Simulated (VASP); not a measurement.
All values below come from PBEsol GGA, VASP's PBE PAW potentials (set 64) (plane waves; VASP 6.6.1).

VASP input:

**KPOINTS**
```
Automatic mesh
0
Gamma
9 9 5
0 0 0
```

POSCAR:
```
BN
1.0
  1.2712230378  -2.2018231076   0.0000000000
  1.2712230378   2.2018231076   0.0000000000
  0.0000000000   0.0000000000   4.2050197319
B N
2 2
Direct
  0.6666670000   0.3333330000   0.5002486094
  0.3333330000   0.6666670000   0.0002486094
  0.6666670000   0.3333330000   0.8747513906
  0.3333330000   0.6666670000   0.3747513906
```

INCAR:
```
SYSTEM = BN
PREC = Accurate
ENCUT = 650
EDIFF = 1E-7
NELM = 100
ALGO = Normal
LREAL = .FALSE.
LASPH = .TRUE.
ISMEAR = 0
SIGMA = 0.05
GGA = PS
LWAVE = .FALSE.
LCHARG = .FALSE.
IBRION = 6
ISIF = 3
NFREE = 2
POTIM = 0.015
NSW = 1
```

POTCAR, in this order: B N (PBE.64 set). Program: vasp_std.

Output of the run:

File OUTCAR:
```


   1 f  =   33.484067 THz   210.386595 2PiTHz 1116.908239 cm-1   138.478910 meV

   2 f  =   31.801815 THz   199.816697 2PiTHz 1060.794365 cm-1   131.521680 meV

   3 f  =   31.801812 THz   199.816677 2PiTHz 1060.794260 cm-1   131.521667 meV

   4 f  =   30.832038 THz   193.723409 2PiTHz 1028.446089 cm-1   127.511006 meV

   5 f  =   29.068874 THz   182.645122 2PiTHz  969.633268 cm-1   120.219149 meV

   6 f  =   28.934309 THz   181.799626 2PiTHz  965.144663 cm-1   119.662633 meV

   7 f  =   28.934306 THz   181.799608 2PiTHz  965.144567 cm-1   119.662622 meV

   8 f  =   14.042316 THz    88.230472 2PiTHz  468.401237 cm-1    58.074326 meV

   9 f  =   14.042314 THz    88.230464 2PiTHz  468.401191 cm-1    58.074320 meV

  10 f/i=    0.001883 THz     0.011830 2PiTHz    0.062802 cm-1     0.007786 meV

  11 f/i=    0.001883 THz     0.011830 2PiTHz    0.062802 cm-1     0.007786 meV

  12 f/i=    0.003668 THz     0.023044 2PiTHz    0.122339 cm-1     0.015168 meV

 ELASTIC MODULI CONTR FROM IONIC RELAXATION (kBar)
 Direction    XX          YY          ZZ          XY          YZ          ZX
 --------------------------------------------------------------------------------
 XX        -156.5427    123.1192     11.2714     -0.0000      0.0000      0.0000
 YY         123.1192   -156.5428     11.2714      0.0000     -0.0000     -0.0000
 ZZ          11.2714     11.2714     -7.6021     -0.0000     -0.0000     -0.0000
 XY          -0.0000      0.0000     -0.0000   -139.8310     -0.0000     -0.0000
 YZ           0.0000     -0.0000     -0.0000     -0.0000    -48.6538      0.0000
 ZX           0.0000     -0.0000     -0.0000     -0.0000      0.0000    -48.6538
 --------------------------------------------------------------------------------

 TOTAL ELASTIC MODULI (kBar)
 Direction    XX          YY          ZZ          XY          YZ          ZX
 --------------------------------------------------------------------------------
 XX        9514.5549   1411.5924    626.1248     -0.0000      0.0000      0.0000
 YY        1411.5924   9514.5587    626.1249      0.0000     -0.0000     -0.0000
 ZZ         626.1248    626.1249  10518.8369     -0.0000     -0.0000     -0.0000
 XY          -0.0000      0.0000     -0.0000   4051.4822     -0.0000     -0.0000
 YZ           0.0000     -0.0000     -0.0000     -0.0000   3331.5235      0.0000
 ZX           0.0000     -0.0000     -0.0000     -0.0000      0.0000   3331.5229
 --------------------------------------------------------------------------------
```
(Selected blocks of OUTCAR.)

The compound is BN in the wurtzite structure, a metastable high-pressure form. It was relaxed first.
